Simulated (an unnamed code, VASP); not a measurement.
# S (random packing of S): VASP beside the unnamed code

Aim: how closely do two programs agree when they are given the same cell, functional and k mesh? The cell is taken from a series of runs on this material, whose earlier steps may have relaxed, scaled, displaced or heated it; both programs get it as it stands.

Method: plane waves, with VASP 6.6.1 beside it; PBE, in the unnamed code.

### 1. The starting structure

The cell holds 77 atoms: 77 S. Cell: a = 13.306 Å, b = 13.306 Å, c = 13.306 Å, α = 90.0°, β = 90.0°, γ = 90.0°. As first built, before any earlier steps moved the atoms or strained the cell (in the runner's words): 77 atoms (77 S) packed at random in a cube at 1.74 g/cm^3 and pushed apart as soft spheres; a start for melting by ab initio MD, not an equilibrated structure. Then every atom was moved at random, 0.02 A r.m.s. a Cartesian component (hydrogen 0.6 of that).

### 2. VASP: single point, PBE, pair 1

With cell and atoms fixed, the geometry can't cause a difference; cores, projectors, grids and the points listed under the comparison can.

Lines of VASP's logs that name or quote its potential files are left out.

File INCAR:

```
SYSTEM = S
PREC = Accurate
ENCUT = 500
EDIFF = 1E-06
NELM = 120
ISMEAR = -1
SIGMA = 0.05
LREAL = Auto
ALGO = Normal
GGA = PE
NBANDS = 288
LORBIT = 11
LWAVE = .FALSE.
LCHARG = .FALSE.
ISIF = 2
LASPH = .TRUE.
GGA_COMPAT = .FALSE.
NCORE = 2
```

File POSCAR:

```
S
1.0
   13.3061000000      0.0000000000      0.0000000000
    0.0000000000     13.3061000000      0.0000000000
    0.0000000000      0.0000000000     13.3061000000
S
77
Direct
    0.4398200000      0.3939700000      0.8909600000
    0.5379000000      0.4926700000      0.2523100000
    0.1963500000      0.7980300000      0.4284300000
    0.2620600000      0.9836200000      0.9715500000
    0.8468500000      0.1927800000      0.8932300000
    0.3623300000      0.6217100000      0.3119500000
    0.1203100000      0.2666800000      0.6480200000
    0.4153300000      0.0565000000      0.2825000000
    0.8603400000      0.2205600000      0.4242000000
    0.6455200000      0.0754800000      0.6502200000
    0.3856400000      0.4203700000      0.0784100000
    0.3940400000      0.8621000000      0.2760200000
    0.4490300000      0.4880500000      0.5254900000
    0.6657700000      0.0791900000      0.1529200000
    0.3634700000      0.9687900000      0.5453100000
    0.4294700000      0.8775800000      0.0311800000
    0.9439500000      0.7582100000      0.9486800000
    0.9334600000      0.1278600000      0.6119200000
    0.7773600000      0.6496300000      0.8806900000
    0.8960400000      0.7037100000      0.6558700000
    0.8265700000      0.7982300000      0.2250500000
    0.7446500000      0.5061800000      0.7029900000
    0.1155700000      0.3023200000      0.4492600000
    0.5434600000      0.8823600000      0.6644700000
    0.0205600000      0.5505100000      0.1506900000
    0.1096300000      0.1848600000      0.1264000000
    0.8498500000      0.5195100000      0.2338100000
    0.4180800000      0.7226500000      0.6997000000
    0.1957900000      0.9410300000      0.2803800000
    0.8779800000      0.9811500000      0.1694200000
    0.2188500000      0.5734200000      0.5227000000
    0.5196100000      0.6736800000      0.1270700000
    0.6098600000      0.1674200000      0.4883900000
    0.4255100000      0.1227900000      0.9010900000
    0.7735900000      0.6984500000      0.3887400000
    0.9666700000      0.9356200000      0.8716900000
    0.6607400000      0.3409400000      0.7884700000
    0.9442900000      0.4658100000      0.9908300000
    0.8580800000      0.4549600000      0.4469500000
    0.3808800000      0.2693700000      0.7172600000
    0.5793000000      0.5824300000      0.9036000000
    0.0178600000      0.2731100000      0.9584700000
    0.6568200000      0.5593000000      0.4526000000
    0.0597200000      0.9884100000      0.6718000000
    0.3959400000      0.5302400000      0.7188500000
    0.2250500000      0.5413200000      0.1384000000
    0.6738100000      0.1052200000      0.8348500000
    0.6247800000      0.9950600000      0.4078100000
    0.6106900000      0.3115600000      0.3170200000
    0.2055900000      0.1313800000      0.8052500000
    0.2178400000      0.7990000000      0.7244300000
    0.9198400000      0.4237800000      0.6542800000
    0.9557300000      0.6240800000      0.4572500000
    0.8200400000      0.2624300000      0.2175200000
    0.7030500000      0.6785100000      0.0949600000
    0.5751900000      0.8921400000      0.2054600000
    0.5459600000      0.7118200000      0.4747300000
    0.0649700000      0.0651800000      0.9872400000
    0.6332600000      0.4448600000      0.0777400000
    0.2309000000      0.1318400000      0.3577200000
    0.6082300000      0.7305000000      0.2937100000
    0.4954700000      0.1858600000      0.0960500000
    0.0268800000      0.4841400000      0.3313900000
    0.3497100000      0.2747000000      0.4175700000
    0.2194800000      0.3337600000      0.2748000000
    0.1923500000      0.4541000000      0.8461300000
    0.0347500000      0.9210500000      0.4765600000
    0.7916600000      0.9075000000      0.7803700000
    0.2352800000      0.2551000000      0.9878700000
    0.6902900000      0.7197900000      0.6727200000
    0.5025900000      0.7939400000      0.8764700000
    0.0977200000      0.6146700000      0.7996100000
    0.2562000000      0.7723700000      0.1358400000
    0.7955300000      0.8891100000      0.4965700000
    0.0822700000      0.7561000000      0.2133300000
    0.3358600000      0.6201800000      0.9385500000
    0.6741500000      0.8417900000      0.9654700000
```

File KPOINTS:

```
Automatic mesh
0
Gamma
1 1 1
0 0 0
```

Potentials, in the order of the species: S (PBE family, release 64).

On the command line:

```bash
mpirun -np 8 vasp_gam
```

Numbers of over 12 decimals in the logs are rounded to 6 here.

The log of the run:

```text
[banner, memory and clock lines left out]
running    8 mpi-ranks, on    1 nodes
[...]
LDA part: xc-table for (Slater+PW92), standard interpolation
 POSCAR, INCAR and KPOINTS ok, starting setup
[...]
entering main loop
       N       E                     dE             d eps       ncg     rms          rms(c)
DAV:   1     0.381109339895E+04    0.38111E+04   -0.20700E+05   576   0.138E+03
DAV:   2     0.235429175753E+03   -0.35757E+04   -0.34537E+04   792   0.253E+02
DAV:   3    -0.184670820805E+03   -0.42010E+03   -0.40249E+03   608   0.929E+01
DAV:   4    -0.210964141561E+03   -0.26293E+02   -0.23990E+02   952   0.211E+01
[...]
DAV:  27    -0.206115103290E+03   -0.27566E-05   -0.60244E-06   544   0.475E-03    0.804E-03
DAV:  28    -0.206115104958E+03   -0.16680E-05   -0.29813E-06   360   0.338E-03    0.587E-03
DAV:  29    -0.206115105455E+03   -0.49675E-06   -0.13766E-06   336   0.238E-03
   1 F= -.20611511E+03 E0= -.20563790E+03  d E =-.954404E+00
```

From OUTCAR (step 2):

```text
  FREE ENERGIE OF THE ION-ELECTRON SYSTEM (eV)
  ---------------------------------------------------
  free  energy   TOTEN  =      -206.1151054549 eV

  energy  without entropy=     -205.1607010465  energy(sigma->0) =     -205.63790325

[... 1 further part left out ...]
```

The run ends at a pressure of -10.06 GPa, with forces up to 3.2 eV/Å.

### 3. The unnamed code: single point, PBE, pair 1

The unnamed code runs on its default PAW (the set named soft_2) files.

The same cell, functional, mesh and smearing now go to the unnamed code, which takes its cutoff from its data sets.

File input.yaml:

```yaml
crystal:
  lattice:
    - [13.3061, 0.0, 0.0]
    - [0.0, 13.3061, 0.0]
    - [0.0, 0.0, 13.3061]
  atoms:
    - { symbol: S, position: [0.43982, 0.39397, 0.89096] }
    - { symbol: S, position: [0.5379, 0.49267, 0.25231] }
    - { symbol: S, position: [0.19635, 0.79803, 0.42843] }
    - { symbol: S, position: [0.26206, 0.98362, 0.97155] }
    - { symbol: S, position: [0.84685, 0.19278, 0.89323] }
    - { symbol: S, position: [0.36233, 0.62171, 0.31195] }
    - { symbol: S, position: [0.12031, 0.26668, 0.64802] }
    - { symbol: S, position: [0.41533, 0.0565, 0.2825] }
    - { symbol: S, position: [0.86034, 0.22056, 0.4242] }
    - { symbol: S, position: [0.64552, 0.07548, 0.65022] }
    - { symbol: S, position: [0.38564, 0.42037, 0.07841] }
    - { symbol: S, position: [0.39404, 0.8621, 0.27602] }
    - { symbol: S, position: [0.44903, 0.48805, 0.52549] }
    - { symbol: S, position: [0.66577, 0.07919, 0.15292] }
    - { symbol: S, position: [0.36347, 0.96879, 0.54531] }
    - { symbol: S, position: [0.42947, 0.87758, 0.03118] }
    - { symbol: S, position: [0.94395, 0.75821, 0.94868] }
    - { symbol: S, position: [0.93346, 0.12786, 0.61192] }
    - { symbol: S, position: [0.77736, 0.64963, 0.88069] }
    - { symbol: S, position: [0.89604, 0.70371, 0.65587] }
    - { symbol: S, position: [0.82657, 0.79823, 0.22505] }
    - { symbol: S, position: [0.74465, 0.50618, 0.70299] }
    - { symbol: S, position: [0.11557, 0.30232, 0.44926] }
    - { symbol: S, position: [0.54346, 0.88236, 0.66447] }
    - { symbol: S, position: [0.02056, 0.55051, 0.15069] }
    - { symbol: S, position: [0.10963, 0.18486, 0.1264] }
    - { symbol: S, position: [0.84985, 0.51951, 0.23381] }
    - { symbol: S, position: [0.41808, 0.72265, 0.6997] }
    - { symbol: S, position: [0.19579, 0.94103, 0.28038] }
    - { symbol: S, position: [0.87798, 0.98115, 0.16942] }
    - { symbol: S, position: [0.21885, 0.57342, 0.5227] }
    - { symbol: S, position: [0.51961, 0.67368, 0.12707] }
    - { symbol: S, position: [0.60986, 0.16742, 0.48839] }
    - { symbol: S, position: [0.42551, 0.12279, 0.90109] }
    - { symbol: S, position: [0.77359, 0.69845, 0.38874] }
    - { symbol: S, position: [0.96667, 0.93562, 0.87169] }
    - { symbol: S, position: [0.66074, 0.34094, 0.78847] }
    - { symbol: S, position: [0.94429, 0.46581, 0.99083] }
    - { symbol: S, position: [0.85808, 0.45496, 0.44695] }
    - { symbol: S, position: [0.38088, 0.26937, 0.71726] }
    - { symbol: S, position: [0.5793, 0.58243, 0.9036] }
    - { symbol: S, position: [0.01786, 0.27311, 0.95847] }
    - { symbol: S, position: [0.65682, 0.5593, 0.4526] }
    - { symbol: S, position: [0.05972, 0.98841, 0.6718] }
    - { symbol: S, position: [0.39594, 0.53024, 0.71885] }
    - { symbol: S, position: [0.22505, 0.54132, 0.1384] }
    - { symbol: S, position: [0.67381, 0.10522, 0.83485] }
    - { symbol: S, position: [0.62478, 0.99506, 0.40781] }
    - { symbol: S, position: [0.61069, 0.31156, 0.31702] }
    - { symbol: S, position: [0.20559, 0.13138, 0.80525] }
    - { symbol: S, position: [0.21784, 0.799, 0.72443] }
    - { symbol: S, position: [0.91984, 0.42378, 0.65428] }
    - { symbol: S, position: [0.95573, 0.62408, 0.45725] }
    - { symbol: S, position: [0.82004, 0.26243, 0.21752] }
    - { symbol: S, position: [0.70305, 0.67851, 0.09496] }
    - { symbol: S, position: [0.57519, 0.89214, 0.20546] }
    - { symbol: S, position: [0.54596, 0.71182, 0.47473] }
    - { symbol: S, position: [0.06497, 0.06518, 0.98724] }
    - { symbol: S, position: [0.63326, 0.44486, 0.07774] }
    - { symbol: S, position: [0.2309, 0.13184, 0.35772] }
    - { symbol: S, position: [0.60823, 0.7305, 0.29371] }
    - { symbol: S, position: [0.49547, 0.18586, 0.09605] }
    - { symbol: S, position: [0.02688, 0.48414, 0.33139] }
    - { symbol: S, position: [0.34971, 0.2747, 0.41757] }
    - { symbol: S, position: [0.21948, 0.33376, 0.2748] }
    - { symbol: S, position: [0.19235, 0.4541, 0.84613] }
    - { symbol: S, position: [0.03475, 0.92105, 0.47656] }
    - { symbol: S, position: [0.79166, 0.9075, 0.78037] }
    - { symbol: S, position: [0.23528, 0.2551, 0.98787] }
    - { symbol: S, position: [0.69029, 0.71979, 0.67272] }
    - { symbol: S, position: [0.50259, 0.79394, 0.87647] }
    - { symbol: S, position: [0.09772, 0.61467, 0.79961] }
    - { symbol: S, position: [0.2562, 0.77237, 0.13584] }
    - { symbol: S, position: [0.79553, 0.88911, 0.49657] }
    - { symbol: S, position: [0.08227, 0.7561, 0.21333] }
    - { symbol: S, position: [0.33586, 0.62018, 0.93855] }
    - { symbol: S, position: [0.67415, 0.84179, 0.96547] }
kpoints:
  mp_grid: { grid: [1, 1, 1] }
hamiltonian:
  xc: pbe
scf:
  occupations: { method: fermi_dirac, width: 0.05 }
output:
  forces: true
  eigenvalues: true
  populations: true
  stress: true
```

On the command line:

```bash
dft run input.yaml --threads 4 --pin off --max-ram 15872MiB --backend cpu --events-out ev --progress --plain --runs-dir out
```

The log of the run:

```text
Engine: dft, aarch64-unknown-linux-gnu
Pseudopotentials: kind: paw
Pseudopotential: S, paw, valence charge 6, recommended cutoff 420 eV (normal), S.paw
Functional definition: PBE
  parameter kappa = 0.804
  parameter beta = 0.066725
  exchange = pbe_x(kappa = kappa, mu = beta*pi^2/3)
  correlation = pbe_c(beta = beta)
Crystal: 77 atoms, lattice volume = 2355.876 Å³
Basis set: ecut = 420 eV, 46297 PW (Γ), exchange–correlation on 180×180×180 points (8 copies of the dense FFT grid, shifted against one another)
Bands: 308, of which v1, the nominal top of the filled ones, is band 231 counted from 1 (230 counted from 0)
Symmetry: 1 space group operations
Space group: P1 (ITA 1), of the structure as read, at distance tolerance 1.3e-4 Å
k-points: 1
Non-local potential: S, projectors of the file, l = 0: 2, l = 1: 2, l = 2: 2
PAW form: soft (Blöchl's): semilocal exchange-correlation on the pseudo side does not see the compensation charge
PAW one-centre angular grid: S, 110 points (default); XC on 64 Gauss nodes
Initial density: superposition of atomic densities (neutral atoms: chi_scale 0, normalization atom), corrected by the library's trained network
Initial wavefunctions: pseudopotential atomic-orbital guess
Functional: x = pbe(κ = 0.804, μ = 0.219515), c = pbe(β = 0.066725)
SCF iter   1: F=—  HF=-69348.493380 eV  |F-HF|=—  |Δ(HF+E_count)|=         —  Δρ=6.21e-3  dr2=2.92e0  ethr=1.77e-3  ⟨swp⟩=8.0  Hψ=1304  notcnv=0
preconditioner: auto → LDOS  [metal: Δε(μ)=0.014 eV  Ē_g=6.152 eV  σ=0.050 eV  W_gap=0.07  n_scr=364 (ndim 8)  ℏωp=16.4 eV  f_vac=0.046  D(μ)=110.77/eV (n_scr^D=1020)  β→1.0]
SCF iter   2: F=—  HF=-69348.375790 eV  |F-HF|=—  |Δ(HF+E_count)|=   1.18e-1  Δρ=3.31e-3  dr2=4.70e-1  ethr=6.33e-4  ⟨swp⟩=1.0  Hψ=355  notcnv=0
SCF iter   3: F=—  HF=-69348.343319 eV  |F-HF|=—  |Δ(HF+E_count)|=   3.25e-2  Δρ=1.03e-3  dr2=7.97e-2  ethr=1.02e-4  ⟨swp⟩=1.0  Hψ=301  notcnv=0  defer=7
SCF iter   4: F=—  HF=-69348.341186 eV  |F-HF|=—  |Δ(HF+E_count)|=   2.13e-3  Δρ=4.11e-4  dr2=9.27e-3  ethr=1.73e-5  ⟨swp⟩=1.0  Hψ=301  notcnv=0  defer=7
SCF iter   5: F=—  HF=-69348.340682 eV  |F-HF|=—  |Δ(HF+E_count)|=   5.04e-4  Δρ=1.57e-4  dr2=1.95e-3  ethr=2.01e-6  ⟨swp⟩=1.0  Hψ=301  notcnv=0  defer=7
SCF iter   6: F=—  HF=-69348.340676 eV  |F-HF|=—  |Δ(HF+E_count)|=   6.56e-6  Δρ=6.57e-5  dr2=2.86e-4  ethr=4.23e-7  ⟨swp⟩=1.0  Hψ=301  notcnv=0  defer=7
SCF iter   7: F=—  HF=-69348.340642 eV  |F-HF|=—  |Δ(HF+E_count)|=   3.42e-5  Δρ=3.04e-5  dr2=7.44e-5  ethr=6.18e-8  ⟨swp⟩=1.0  Hψ=301  notcnv=0  defer=7
SCF iter   8: F=—  HF=-69348.340781 eV  |F-HF|=—  |Δ(HF+E_count)|=   1.39e-4  Δρ=1.00e-5  dr2=7.00e-6  ethr=1.61e-8  ⟨swp⟩=1.0  Hψ=308  notcnv=0  defer=5
SCF iter   9: F=—  HF=-69348.340781 eV  |F-HF|=—  |Δ(HF+E_count)|=   1.21e-7  Δρ=4.86e-6  dr2=1.85e-6  ethr=1.52e-9  ⟨swp⟩=1.0  Hψ=301  notcnv=0  defer=5
SCF iter  10: F=—  HF=-69348.340781 eV  |F-HF|=—  |Δ(HF+E_count)|=   1.95e-8  Δρ=1.96e-6  dr2=2.39e-7  ethr=4.00e-10  ⟨swp⟩=1.0  Hψ=301  notcnv=0  defer=5
SCF iter  11: F=-69348.340781 eV  HF=-69348.340781 eV  |F-HF|=3.63e-8  |Δ(HF+E_count)|=   4.80e-9  Δρ=8.28e-7  dr2=4.35e-8  ethr=2.16e-11  ⟨swp⟩=7.0  Hψ=954  notcnv=0
SCF 1 converged in 11 iterations: F = -69348.340781 eV  dr2 = 4.35e-8
  greatest PAW one-centre occupation: 0.895 electrons in one spin orbital (limit 2), on the S atom at site 60 (counted from 0), in its partial waves of l = 0
SCF converged after 11 iterations
Free energy (F): -69348.340781 eV
Harris-Foulkes:  -69348.340781 eV  (|F-HF|=3.63e-8)
Internal energy: -69347.383856 eV  (E = F + TS)
E sigma→0 (E₀):  -69347.862318 eV
Entropy (-TS):   -0.956925 eV (-12.428 meV/atom)
Fermi energy:    1.344181 eV
--- Per-component energies (eV) ---
  E_band       = -1783.588153
  E_kinetic    = 7685.898734
  E_local      = -13486.387573  (includes V_loc(G=0)·N_el)
  E_nonlocal   = 2238.925634
  E_hartree    = 4255.217839
  E_xc         = -7203.804233
  E_vxc        = -6364.912341  (∫ρ·V_xc dr)
  E_paw        = -46198.874359  (= ΣΔE_a)
  E_vpaw       = -367.548160  (= ΣTr[D̂ρ^β])
  E_aug_tail   = 0.000126  (compensation charges beyond the density's cutoff)
  E_ewald      = -16638.360025
  E_smearing   = -0.956925  (= −TS)
  E_closure    = -0.000000  (closes the sum)
  Σ components = -69348.340781   (vs F -69348.340781, Δ=0.00e0)
--- Forces (eV/Å), atoms counted from 1 ---
  atom   1  S     -0.35765722     0.17962157     0.18247664
  atom   2  S      0.78335633    -1.21462398    -1.26634069
  atom   3  S     -1.29850725     1.53248970    -0.22719859
  atom   4  S      1.11156406     0.37269969    -0.26337803
  atom   5  S      0.22426776     0.53031199     0.01382470
  atom   6  S      0.04387340     0.00223463    -0.44005046
  atom   7  S     -0.61709507    -0.22212611    -1.13448780
  atom   8  S     -0.93235764    -1.24567053     0.24491135
  atom   9  S      0.18801072     0.68934736    -1.01855996
  atom  10  S     -0.08023851    -0.11808393     0.70970432
  atom  11  S     -0.42556665    -0.20468802    -1.35335240
  atom  12  S      0.10928457     2.27059176    -0.77911810
  atom  13  S     -0.97258252     0.49847527     1.57499441
  atom  14  S     -0.60528093     0.14477546    -0.12028815
  atom  15  S      0.65662133    -0.79341039     0.54631533
  atom  16  S     -0.57209764    -0.35170735    -1.44493116
  atom  17  S     -0.29422124     1.12152640    -1.21122013
  atom  18  S      1.74057125    -0.76557594     0.33763869
  atom  19  S     -0.75709560     0.30972844     0.32117512
  atom  20  S     -1.40898730    -0.01113377    -0.78627751
  atom  21  S      0.62216804     1.76717290    -0.76906786
  atom  22  S      1.10286236    -1.95541134     0.74067145
  atom  23  S      0.74992094    -0.46181207     0.54066104
  atom  24  S     -0.83279154    -0.23059675    -0.36193596
[...]
atom  70  S      1.32729530     0.50051594     0.00927082
  atom  71  S      0.65535714     0.32654811     1.28328409
  atom  72  S      1.57369086    -1.46240588     0.43945079
  atom  73  S     -1.89183393    -0.38772450     1.10412802
  atom  74  S     -0.43623057    -0.12580893    -0.67760311
  atom  75  S      2.47247766    -0.01590294    -0.98099204
  atom  76  S     -0.05602951    -0.73661003     0.00378558
  atom  77  S     -0.28978414    -1.08298295    -0.72213537
  max |Σ_I F_I| component: 6.41e-6 eV/Å
--- Stress (GPa, compression-positive) ---
      -10.420602       0.528973      -0.612871
        0.528973     -10.210707       0.476170
       -0.612871       0.476170      -9.370509
  P = ⅓ Tr σ = -10.0006 GPa (-100.006 kbar)
--- Band table (eV) ---
  k-point 0: bands = [... 227 lower, 1.2862, 1.3124, 1.3162, 1.3364, 1.3419, 1.3808, 1.3850, 1.3970, ... 73 higher]
--- Löwdin populations: 77 sites ---
  site symbol       q [e]
     0      S      5.9166
     1      S      5.9106
     2      S      5.9183
     3      S      6.0207
     4      S      6.0774
     5      S      6.1128
     6      S      6.0239
     7      S      5.9837
     8      S      6.0540
     9      S      5.9214
    10      S      5.9479
    11      S      5.8531
    12      S      6.0637
    13      S      6.0195
    14      S      6.1341
    15      S      5.9776
    16      S      6.0526
    17      S      6.0080
    18      S      5.9341
    19      S      6.0643
    20      S      6.0179
    21      S      5.9041
    22      S      5.9689
    23      S      6.0003
[...]
69      S      6.0067
    70      S      5.8221
    71      S      5.9523
    72      S      5.9244
    73      S      6.0549
    74      S      6.0119
    75      S      6.0980
    76      S      5.9634
  spilling = 0.004133 (of n_electrons = 462.000000)
```

The job ended after 27 s (4 threads of Arm Neoverse V1, shared host; peak memory 2.2 GiB).

Reading the cycles: dr2 is the Hartree energy of the density residual (eV), the measure of convergence; HF is the Harris–Foulkes estimate of the energy, which meets the free energy F at convergence.

The run ends at a pressure of -10.00 GPa, with forces up to 3.2 eV/Å.

### 4. Differences

Known differences besides the potentials themselves: the cutoff is 420 eV in the unnamed code and 500 eV in VASP (PREC = Accurate, projectors in real space). Total energies have different zeros and are not compared.

The two programs side by side:

```csv
quantity,unnamed code,VASP,difference
pressure (GPa),-10.00,-10.06,+0.06
```

Forces on 10 of the 77 atoms, those with the largest forces and the largest differences (eV/Å; atoms numbered as in POSCAR):

```
atom         unnamed x, y, z            VASP x, y, z
 S26    0.900, 0.411, -2.534    0.906, 0.401, -2.560
 S30   -1.484, -1.883, 0.649   -1.486, -1.899, 0.655
 S36  -1.515, -1.963, -0.021  -1.529, -1.982, -0.021
 S43    -0.654, 2.009, 0.340    -0.661, 2.043, 0.339
 S44   -1.238, 0.781, -1.859   -1.251, 0.793, -1.882
 S52   -2.144, 0.945, -0.707   -2.163, 0.951, -0.712
 S57   1.412, -1.677, -1.308   1.427, -1.688, -1.320
 S66   -0.832, 3.026, -0.550   -0.837, 3.045, -0.552
 S71     0.655, 0.327, 1.283     0.662, 0.345, 1.308
 S75   2.472, -0.016, -0.981   2.492, -0.009, -0.990
```

The forces differ by 9.8 meV/Å r.m.s., which is 1.0 % of the r.m.s. force of 0.973 eV/Å (both taken over all components).

[end of part 1 of 2]

[Lines on the potential files, build, host, timing and source positions are cut from VASP's logs without a mark.]

[Logs are printed without paths, hosts, clocks, repeated set-up lines and the standing remarks that a program may print on its own settings, such as how far it seeks lower states.]

[Hosts, paths, dates, database ids (printed as entryN), source tags and the programs' standing remarks are cut or masked in the printed files.]

[VASP runs that did not converge can be left out without a line of their own.]
